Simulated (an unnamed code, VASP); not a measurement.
# Si33O64 (start site: Si_i (4-fold void)): VASP beside the unnamed code

Aim: how closely do two programs agree when they are given the same cell, functional and k mesh? Of the first pair: The structure shown is the start of the unnamed-code relaxation below; VASP solves that cell, so the two are compared at the walk's first step.

Calculated with the unnamed code; plane waves, with VASP 6.6.1 beside it; r2SCAN.

## (1) The starting structure

The cell holds 97 atoms: 33 Si and 64 O. Cell: a = 9.926 Å, b = 9.926 Å, c = 11.836 Å, α = 53.4°, β = 53.4°, γ = 73.2°. It derives from SiO2 (SiO2 (P4_2/mnm)). Nearest the centre at fractional (0.688, 0.438, 0.562): Si33 at 0.05 Å, O79 at 1.65 Å, O77 at 1.65 Å, O90 at 1.67 Å, O88 at 1.68 Å, Si20 at 2.19 Å, Si29 at 2.21 Å, Si22 at 2.24 Å. The cell carries charge +3.

## (2) the unnamed code: relaxation, r2SCAN

The unnamed code runs on its PAW soft_1 files.

The two programs are compared at the cell with which this relaxation starts, whose forces are those of its first step.

The input, input.yaml:

```yaml
crystal:
  lattice:
    - [0.0, 4.18479536, 2.66840475]
    - [4.18479536, 0.0, 2.66840475]
    - [4.18479536, 4.18479536, 0.0]
  atoms:
    - { symbol: Si, position: [0.0, 0.0, 0.0] }
    - { symbol: Si, position: [0.5, 0.5, 0.5] }
    - { symbol: Si, position: [0.25, 0.25, 0.25] }
    - { symbol: Si, position: [0.75, 0.75, 0.75] }
    - { symbol: O, position: [0.0, 0.0, 0.30610335] }
    - { symbol: O, position: [0.5, 0.5, 0.80610335] }
    - { symbol: O, position: [0.0, 0.0, 0.69389665] }
    - { symbol: O, position: [0.5, 0.5, 0.19389665] }
    - { symbol: O, position: [0.05610335, 0.44389665, 0.75] }
    - { symbol: O, position: [0.55610335, 0.94389665, 0.25] }
    - { symbol: O, position: [0.44389665, 0.05610335, 0.75] }
    - { symbol: O, position: [0.94389665, 0.55610335, 0.25] }
  supercell: [2, 2, 2]
  defects:
    - { interstitial: { symbol: Si, position: [0.6875, 0.4375, 0.5625] } }
total_charge: 3
basis:
  ecutwfc: 500
  xc_grid: 2
hamiltonian:
  xc: r2scan
  pseudopotentials: { kind: paw, paw: { folder: soft_1 } }
kpoints:
  mp_grid: { grid: [1, 1, 1], shift: [0.25, 0.25, 0.25] }
magnetization:
  spin_polarized: true
  initial_magnetization: 1
  spin_locking: { lock_magnetization: hard }
scf:
  occupations: { method: fixed }
  max_iter: 80
output:
  forces: true
  charged_corrections: { epsilon: [3.41, 3.41, 3.58], static_epsilon: [11.6, 11.6, 9.01] }
relax:
  f_tol: 0.02
  max_steps: 80
  random_displacement: { amplitude: 0.05, seed: 4223 }
checkpoint:
  write: "../qp3_M1.relax.run"
  compress: false
  write_wavefunctions: true
  write_every: 100000
```

Run with:

```sh
$ dft run input.yaml --threads 8 --pin off --max-ram 22609MiB --backend cpu --events-out ev --progress --plain --runs-dir out
```

Numbers of over 12 decimals in the logs are rounded to 6 here.

What it wrote:

```text
Warning: This run holds its total moment fixed (magnetization.spin_locking.lock_magnetization: hard) and mixes its density by anderson or broyden (scf.mixing.algorithm, typed or taken by auto). Slabs with a fixed moment have converged under broyden above another state at the same moment, at the default mixing steps and at smaller ones, and under scf.lower_state_search: standard, light or off a state that such a mixer [...]
Engine: dft, aarch64-unknown-linux-gnu
Pseudopotentials: kind: paw
Pseudopotential: Si, paw, valence charge 4, recommended cutoff 500 eV (meta_gga), soft_1/Si.paw
Pseudopotential: O, paw, valence charge 6, recommended cutoff 500 eV (meta_gga), soft_1/O.paw
Functional definition: r2SCAN
  parameter k0 = 0.174
  parameter k1 = 0.065
  parameter a1 = 4.9479
  exchange = r2scan_x(k0 = k0, k1 = k1, a1 = a1)
  correlation = r2scan_c
Crystal: 97 atoms, lattice volume = 747.688 Å³
Basis set: ecut = 500 eV, 18959 PW (Γ), exchange–correlation on 150×150×180 points (8 copies of the dense FFT grid, shifted against one another)
Bands: 354, of which v1, the nominal top of the filled ones, is band 257 counted from 1 (256 counted from 0)
Symmetry: 1 space group operations
k-points: 1
Non-local potential: Si, projectors of the file, l = 0: 2, l = 1: 2, l = 2: 1
Non-local potential: O, projectors of the file, l = 0: 2, l = 1: 2, l = 2: 1
PAW form: soft (Blöchl's): semilocal exchange-correlation on the pseudo side does not see the compensation charge
PAW frozen core: Si, regenerated for the run's functional (the file was generated under x = pbe(κ = 0.804, μ = 0.219515), c = pbe(β = 0.066725))
PAW frozen core: O, regenerated for the run's functional (the file was generated under x = pbe(κ = 0.804, μ = 0.219515), c = pbe(β = 0.066725))
PAW one-centre angular grid: Si, 302 points (default); XC on 160 Gauss nodes
PAW one-centre angular grid: O, 302 points (default); XC on 160 Gauss nodes
Initial density: superposition of atomic densities (chi_scale 0.1, normalization cell, long waves kept (reshape's long-wave potential 0.27 eV rms))
Starting moments: Σ|m| = 1 μB on 97 of 97 sites
Initial wavefunctions: pseudopotential atomic-orbital guess
Functional: x = r2scan, c = r2scan; τ floored in thin density (d = 2e-4 eV/Å³)
SCF iter   1: F=—  HF=-57632.142585 eV  |F-HF|=—  |Δ(HF+E_count)|=         —  Δρ=7.92e-2 (↑7.90e-2 ↓7.92e-2)  dr2=1.56e2  dr2_τ=4.72e0  dr2_m=1.53e-1  M=1.000 μB ∫|m|=1.017 μB  β_m=1.20  ethr=3.10e-3  ⟨swp⟩=6.0  Hψ=2684  notcnv=0  defer=188
preconditioner: auto → Resta (q_TF=auto, 2.562 Å⁻¹)  ε∞=3.2  [insulator: Δε(μ)=0.511 eV  Ē_g=20.889 eV  n_scr=200 (ndim 8)  ℏωp=30.7 eV  f_vac=0.000  ε∞_Penn≈3.2]
spin=Collinear: Resta preconditioning applied to the charge; magnetization (m = ρ↑ − ρ↓) channel mixes plain (no charge-response kernel on spin).
SCF iter   2: F=—  HF=-57608.230195 eV  |F-HF|=—  |Δ(HF+E_count)|=    2.39e1  Δρ=4.24e-2 (↑4.24e-2 ↓4.21e-2)  dr2=4.54e1  dr2_τ=4.83e-1  dr2_m=3.21e-2  M=1.000 μB ∫|m|=1.126 μB  β_m=1.20  ethr=3.10e-3  ⟨swp⟩=3.0  Hψ=1244  notcnv=0  defer=191  κ⁻¹=1.0e0(r=1)
SCF iter   3: F=—  HF=-57605.663299 eV  |F-HF|=—  |Δ(HF+E_count)|=    2.57e0  Δρ=1.99e-2 (↑1.99e-2 ↓1.97e-2)  dr2=5.33e0  dr2_τ=1.07e-1  dr2_m=1.38e-2  M=1.000 μB ∫|m|=1.145 μB  β_m=1.20  ethr=3.10e-3  ⟨swp⟩=3.0  Hψ=1152  notcnv=0  defer=190  κ⁻¹=5.5e-2(r=2)
SCF iter   4: F=—  HF=-57606.356981 eV  |F-HF|=—  |Δ(HF+E_count)|=   6.94e-1  Δρ=1.27e-2 (↑1.26e-2 ↓1.27e-2)  dr2=1.72e0  dr2_τ=4.83e-2  dr2_m=3.13e-3  M=1.000 μB ∫|m|=1.099 μB  β_m=1.20  ethr=1.04e-3  ⟨swp⟩=3.0  Hψ=734  notcnv=0  defer=191  κ⁻¹=7.9e-3(r=3)
SCF iter   5: F=—  HF=-57606.753048 eV  |F-HF|=—  |Δ(HF+E_count)|=   3.96e-1  Δρ=7.19e-3 (↑7.19e-3 ↓2.31e-3)  dr2=7.10e-1  dr2_τ=6.81e-3  dr2_m=6.53e-2  M=1.000 μB ∫|m|=1.090 μB  β_m=1.20  ethr=3.36e-4  ⟨swp⟩=3.0  Hψ=1046  notcnv=0  defer=191  κ⁻¹=1.5e-3(r=4)
SCF iter   6: F=—  HF=-57606.749707 eV  |F-HF|=—  |Δ(HF+E_count)|=   3.34e-3  Δρ=6.74e-3 (↑6.74e-3 ↓2.30e-3)  dr2=6.21e-1  dr2_τ=6.14e-3  dr2_m=5.61e-2  M=1.000 μB ∫|m|=1.090 μB  β_m=1.20  ethr=1.38e-4  ⟨swp⟩=1.0  Hψ=622  notcnv=0  defer=191  κ⁻¹=1.8e-5(r=5)
SCF iter   7: F=—  HF=-57606.732745 eV  |F-HF|=—  |Δ(HF+E_count)|=   1.70e-2  Δρ=4.29e-3 (↑4.29e-3 ↓1.69e-3)  dr2=2.71e-1  dr2_τ=2.92e-3  dr2_m=2.47e-2  M=1.000 μB ∫|m|=1.099 μB  β_m=1.20  ethr=1.21e-4  ⟨swp⟩=3.0  Hψ=978  notcnv=0  defer=191  κ⁻¹=7.4e-6(r=6)
[...]
--- Relaxed structure (16 steps of the walk, 15 accepted, 0 SCFs on fresh bases) ---
  F+E_penalty+E_count = -57619.89142051 eV   max|allowed force component| = 4.792e-3 eV/Å
  atoms:
    - { symbol: Si, position: [-0.000566996, 0.00150792, 0.000183933] }
    - { symbol: Si, position: [0.259151, 0.246365, 0.250532] }
    - { symbol: Si, position: [0.133310, 0.115061, 0.127332] }
    - { symbol: Si, position: [0.372695, 0.375671, 0.377074] }
    - { symbol: O, position: [-0.00221983, 0.0043589, 0.154790] }
    - { symbol: O, position: [0.245562, 0.251970, 0.404674] }
    - { symbol: O, position: [-0.000726571, -0.00113979, 0.350000] }
    - { symbol: O, position: [0.249507, 0.249064, 0.099792] }
    - { symbol: O, position: [0.036029, 0.212323, 0.373191] }
    - { symbol: O, position: [0.276834, 0.470978, 0.126562] }
    - { symbol: O, position: [0.223550, 0.024799, 0.378471] }
    - { symbol: O, position: [0.474624, 0.279190, 0.125213] }
    - { symbol: Si, position: [0.00199031, -0.010791, 0.507681] }
    - { symbol: Si, position: [0.246878, 0.248931, 0.752755] }
    - { symbol: Si, position: [0.124092, 0.124270, 0.627143] }
    - { symbol: Si, position: [0.372697, 0.375675, 0.877068] }
    - { symbol: O, position: [-0.0035974, 0.0028357, 0.653818] }
    - { symbol: O, position: [0.244037, 0.250570, 0.908550] }
    - { symbol: O, position: [-0.00196143, 0.00055248, 0.848413] }
    - { symbol: O, position: [0.247776, 0.250347, 0.598659] }
    - { symbol: O, position: [0.025088, 0.223277, 0.876224] }
    - { symbol: O, position: [0.270763, 0.472142, 0.628940] }
    - { symbol: O, position: [0.219536, 0.028838, 0.877832] }
    - { symbol: O, position: [0.468566, 0.280373, 0.627576] }
    - { symbol: Si, position: [-0.000254942, 0.514046, -0.015680] }
    - { symbol: Si, position: [0.250154, 0.750308, 0.251990] }
    - { symbol: Si, position: [0.128632, 0.631617, 0.121147] }
    - { symbol: Si, position: [0.372695, 0.875673, 0.377075] }
    - { symbol: O, position: [0.011306, 0.514794, 0.133275] }
    - { symbol: O, position: [0.247219, 0.750757, 0.405443] }
    - { symbol: O, position: [0.011782, 0.514450, 0.343144] }
    - { symbol: O, position: [0.249809, 0.751267, 0.098245] }
    - { symbol: O, position: [0.028099, 0.723266, 0.378879] }
    - { symbol: O, position: [0.278222, 0.970138, 0.127320] }
    - { symbol: O, position: [0.225038, 0.529223, 0.378313] }
    - { symbol: O, position: [0.470368, 0.777990, 0.128286] }
    - { symbol: Si, position: [0.011088, 0.502737, 0.504431] }
    - { symbol: Si, position: [0.247328, 0.753120, 0.750091] }
    - { symbol: Si, position: [0.124656, 0.627617, 0.625139] }
    - { symbol: Si, position: [0.372695, 0.875667, 0.877077] }
[...]
- { symbol: Si, position: [0.498062, -0.00177543, 0.00405696] }
    - { symbol: Si, position: [0.734305, 0.248604, 0.249715] }
    - { symbol: Si, position: [0.620735, 0.123720, 0.129015] }
    - { symbol: Si, position: [0.925293, 0.323062, 0.293258] }
[...]
- { symbol: Si, position: [0.495234, 0.00103451, 0.502163] }
    - { symbol: Si, position: [0.745648, 0.237294, 0.769836] }
    - { symbol: Si, position: [0.616758, 0.119728, 0.633002] }
    - { symbol: Si, position: [0.872695, 0.375666, 0.877078] }
[...]
- { symbol: Si, position: [0.498517, 0.502400, 0.00139421] }
    - { symbol: Si, position: [0.743401, 0.762137, 0.246461] }
    - { symbol: Si, position: [0.621301, 0.627072, 0.127002] }
    - { symbol: Si, position: [0.872693, 0.875669, 0.377073] }
[...]
- { symbol: Si, position: [0.486241, 0.504988, 0.503610] }
    - { symbol: Si, position: [0.745960, 0.749828, 0.753964] }
    - { symbol: Si, position: [0.612075, 0.636288, 0.626815] }
    - { symbol: Si, position: [0.872697, 0.875673, 0.877070] }
    - { symbol: O, position: [0.495884, 0.502286, 0.654348] }
    - { symbol: O, position: [0.747352, 0.750788, 0.905734] }
    - { symbol: O, position: [0.501356, 0.500768, 0.845596] }
    - { symbol: O, position: [0.747614, 0.746982, 0.599355] }
    - { symbol: O, position: [0.525853, 0.722504, 0.876315] }
    - { symbol: O, position: [0.777377, 0.971491, 0.626032] }
    - { symbol: O, position: [0.720301, 0.528066, 0.877923] }
    - { symbol: O, position: [0.969204, 0.773710, 0.630665] }
    - { symbol: Si, position: [0.820100, 0.428281, 0.460890] }
```

Elapsed: 7.5 min, on 8 threads of Arm Neoverse V2, shared host; peak memory 4.3 GiB.

## (3) VASP: single point, r2SCAN, start cell, pair 1

The same cell, functional and mesh now go to VASP, with its own data sets.

Lines of VASP's logs that name or quote its potential files are left out.

The input, INCAR:

```
SYSTEM = Si33O64
PREC = Accurate
ENCUT = 580
EDIFF = 1E-06
NELM = 200
ISMEAR = 0
SIGMA = 0.01
LREAL = Auto
ALGO = Normal
METAGGA = R2SCAN
LASPH = .TRUE.
NELECT = 513
NBANDS = 324
ISPIN = 2
MAGMOM = -0 0 -0 -0 0 -0 0 0 0 -0 -0 0 0 -0 -0 0 -0 0 -0 0.05 -0 0 -0 0 -0 0 0 0 0 -0 -0 0 0.05 0 -0 0 0 0.05 -0 0 -0 -0 0 0 -0 0 -0 0 -0 0.05 0 0.05 0 0 -0 0 -0 -0 0 -0 0 0 -0 0 -0 0 0.05 0 -0 0 -0 0 -0 0 -0 0 0.05 0 -0 0 -0 -0 0 -0 -0 0 -0 0.05 -0 0 0 0 0 0 -0 0 -0
LORBIT = 11
LWAVE = .FALSE.
LCHARG = .FALSE.
ISIF = 2
ISYM = 0
NUPDOWN = 1
GGA_COMPAT = .FALSE.
LMIXTAU = .TRUE.
```

The input, POSCAR:

```
Si33O64
1.0
    0.0000000000      8.3695907132      5.3368094992
    8.3695907132      0.0000000000      5.3368094992
    8.3695907132      8.3695907132      0.0000000000
Si O
33 64
Direct
    0.9957888729      0.0039797155      0.0011458637
    0.2467170617      0.2549952442      0.2488028678
[... 3 atom lines left out ...]
    0.2466964272      0.2463533997      0.7506475632
[... 1 atom line left out ...]
    0.3749079595      0.3770145141      0.8780367016
[... 2 atom lines left out ...]
    0.1286347193      0.6272288731      0.1252870163
[... 1 atom line left out ...]
    0.0023999446      0.5040065517      0.4938209749
[... 3 atom lines left out ...]
    0.4942947103      0.0020321683      0.0014697951
[... 2 atom lines left out ...]
    0.8773470018      0.3809714750      0.3715429807
[... 1 atom line left out ...]
    0.7541596735      0.2459957566      0.7510071180
    0.6240435198      0.1188494016      0.6294652071
[... 2 atom lines left out ...]
    0.7449759272      0.7457205275      0.2543207274
[... 1 atom line left out ...]
    0.8741902959      0.8807569252      0.3710811107
    0.5027048687      0.4981569760      0.4960303487
[... 1 atom line left out ...]
    0.6229166127      0.6300023834      0.6254273455
[... 1 atom line left out ...]
    0.6895183808      0.4395522748      0.5642693323
[... 4 atom lines left out ...]
    0.0274979768      0.2193116574      0.3727623364
[... 3 atom lines left out ...]
    0.9974789802      0.0045729949      0.6541249258
    0.2482125739      0.2438151068      0.9073362852
[... 3 atom lines left out ...]
    0.2835048127      0.4697847699      0.6244234553
[... 1 atom line left out ...]
    0.4740872984      0.2840113372      0.6218787188
    0.0003469751      0.5058659599      0.1514886455
[... 1 atom line left out ...]
    0.9946112698      0.5026781688      0.3480169540
[... 1 atom line left out ...]
    0.0257205547      0.7191053568      0.3740747417
[... 3 atom lines left out ...]
    0.9991640315      0.4970935172      0.6586545153
[... 2 atom lines left out ...]
    0.2560216562      0.7524681542      0.5928896280
[... 2 atom lines left out ...]
    0.2232492485      0.5248415350      0.8724882032
    0.4694085127      0.7831840711      0.6223761770
[... 1 atom line left out ...]
    0.7482742226      0.2472400450      0.4089669534
[... 6 atom lines left out ...]
    0.5053422291      0.0027113187      0.6507360466
    0.7552719410      0.2472174679      0.9012021299
    0.4946091131      0.0002833878      0.8516214716
    0.7476698186      0.2510506717      0.5937600535
    0.5264222705      0.2275229473      0.8717213665
    0.7764864254      0.4777003693      0.6219604522
    0.7211942130      0.0267802089      0.8718965912
    0.9731197394      0.2837585511      0.6233169870
[... 1 atom line left out ...]
    0.7442393216      0.7472401852      0.4082252768
    0.5028829912      0.5017966776      0.3409894564
    0.7470377627      0.7453902509      0.1030815852
    0.5286546454      0.7165136524      0.3794121000
    0.7786814358      0.9700328477      0.1296289297
    0.7232761976      0.5241396978      0.3731899635
    0.9679386397      0.7822471223      0.1239037589
    0.4986040974      0.5036407833      0.6486922674
[... 1 atom line left out ...]
    0.5022209320      0.4949381386      0.8500846213
    0.7448892046      0.7504915096      0.5968789159
[... 1 atom line left out ...]
    0.7753489697      0.9677975679      0.6312144339
[... 1 atom line left out ...]
    0.9697059566      0.7804027931      0.6214006406
```

The input, KPOINTS:

```
Points of the shifted mesh
1
Reciprocal
 0.2500000000  0.2500000000  0.2500000000 1
```

The projector-augmented-wave data sets are Si and O (PBE family, release 64).

Run with:

```sh
$ export OMP_NUM_THREADS=3
$ mpirun -np 1 vasp_std
```

What it wrote:

```text
[banner, memory and clock lines left out]
running    1 mpi-ranks, on    1 nodes
[...]
Offloading initialized ...    1 GPUs detected
[...]
|                                                                             |
|               ----> ADVICE to this user running VASP <----                  |
|                                                                             |
|     You enforced a specific xc type in the INCAR file but a different       |
|     [... a line on the potential file left out ...]
|     I HOPE YOU KNOW WHAT YOU ARE DOING!                                     |
|                                                                             |

 LDA part: xc-table for (None), standard interpolation
 POSCAR, INCAR and KPOINTS ok, starting setup
[...]
entering main loop
       N       E                     dE             d eps       ncg     rms          rms(c)
DAV:   1     0.284242857557E+04    0.28424E+04   -0.31554E+05  1296   0.175E+03
DAV:   2    -0.983201111897E+03   -0.38256E+04   -0.37276E+04  1528   0.376E+02
DAV:   3    -0.118272234458E+04   -0.19952E+03   -0.19799E+03  1552   0.864E+01
DAV:   4    -0.118541338070E+04   -0.26910E+01   -0.26755E+01  1520   0.107E+01
DAV:   5    -0.118545754309E+04   -0.44162E-01   -0.44059E-01  1520   0.122E+00BRMIX: very serious problems
 the old and the new charge density differ
 old charge density:   516.00000 new  513.00000
    0.729E+01
DAV:   6    -0.956702096316E+03    0.22876E+03   -0.16950E+02  1488   0.235E+01    0.395E+01
DAV:   7    -0.959884680497E+03   -0.31826E+01   -0.38828E+01  1504   0.123E+01    0.153E+01
DAV:   8    -0.960565185502E+03   -0.68051E+00   -0.53835E+00  1496   0.505E+00    0.522E+00
DAV:   9    -0.960601869178E+03   -0.36684E-01   -0.95678E-01  1512   0.186E+00    0.287E+00
[...]
DAV:  47    -0.960626404133E+03   -0.12123E-05   -0.72360E-05  1448   0.221E-02    0.504E-02
DAV:  48    -0.960626406348E+03   -0.22147E-05   -0.32625E-05  1432   0.110E-02    0.302E-02
DAV:  49    -0.960626407111E+03   -0.76316E-06   -0.18654E-06  1072   0.333E-03
   1 F= -.96062641E+03 E0= -.96062641E+03  d E =-.475811E-25  mag=     1.0000
```

OUTCAR, selected parts (step 3):

```text
  Total       -7.5493858     -1.5251077     -7.8284084      2.2823730      0.3268137      2.0750699
  in kB      -16.1771519     -3.2680671    -16.7750536      4.8907681      0.7003105      4.4465501
  external PRESSURE =     -12.0734242 kB  Pullay stress =       0.0000000 kB

 POSITION                                       TOTAL-FORCE (eV/Angst)
 -----------------------------------------------------------------------------------
      0.04290      8.34394      5.33557        -1.151493      0.093788      0.230138
      4.21658      4.14730      2.67754        -1.797310      1.912755      0.016717
      2.09918      2.07460      1.28797        -0.311239     -0.007243      2.271966
      6.30659      6.23698      4.00696        -1.764454      0.960856     -0.013815
      4.22611      4.19125      0.02741        -2.084277      1.259597     -0.366035
      8.34449      8.34736      2.63131         1.521543     -0.052743     -0.019535
      6.29914      6.23806      1.35627        -1.277733      3.156151     -1.136462
     10.50426     10.48663      4.01287         2.195316      0.043455     -5.734864
      4.21233      8.39699      7.97373        -0.821053     -1.417644      1.014350
      8.34983      4.14998      5.30685        -0.121793      1.168431      2.100037
[...]
7.51028      9.17697      6.65722         0.567725     -1.137300     -1.712779
      7.58411      9.13827      9.34041        -0.441730      1.661655     -1.278545
      9.64456      9.60240      5.34879        -0.286147      1.710349      1.103703
[...]
-----------------------------------------------------------------------------------
    total drift:                                0.012417     -0.007049      0.004158

  FREE ENERGIE OF THE ION-ELECTRON SYSTEM (eV)
  ---------------------------------------------------
  free  energy   TOTEN  =      -960.6264071109 eV

  energy  without entropy=     -960.6264071109  energy(sigma->0) =     -960.62640711

 magnetization (x)
# of ion       s       p       d       tot
------------------------------------------
    1        0.000   0.000   0.000   0.000
    2        0.000   0.000   0.000   0.000
    3        0.000   0.000   0.000   0.000
    4        0.000   0.000   0.000   0.001
    5        0.000  -0.000   0.000  -0.000
    6        0.001   0.000   0.000   0.001
    7        0.000   0.000   0.000   0.000
    8        0.001   0.001   0.000   0.002
    9       -0.000  -0.000   0.000  -0.000
   10        0.000   0.000   0.000   0.000
   11        0.003   0.003   0.000   0.006
   12       -0.000   0.000   0.000   0.000
   13        0.002   0.001   0.000   0.004
[...]
--------------------------------------------------
tot          0.093   0.442   0.000   0.536

[... 3 further parts left out ...]
[key lines of the parts left out:]
E-fermi :   8.4423
```

The run ends at a pressure of -1.21 GPa, with forces up to 11 eV/Å.

(Continued in part 2 of 2.)

[Lines on the potential files, build, host, timing and source positions are cut from VASP's logs without a mark.]

[Logs are printed without paths, hosts, clocks, repeated set-up lines and the standing remarks that a program may print on its own settings, such as how far it seeks lower states.]

[Hosts, paths, dates, database ids (printed as entryN), source tags and the programs' standing remarks are cut or masked in the printed files.]

[VASP runs that did not converge can be left out without a line of their own.]
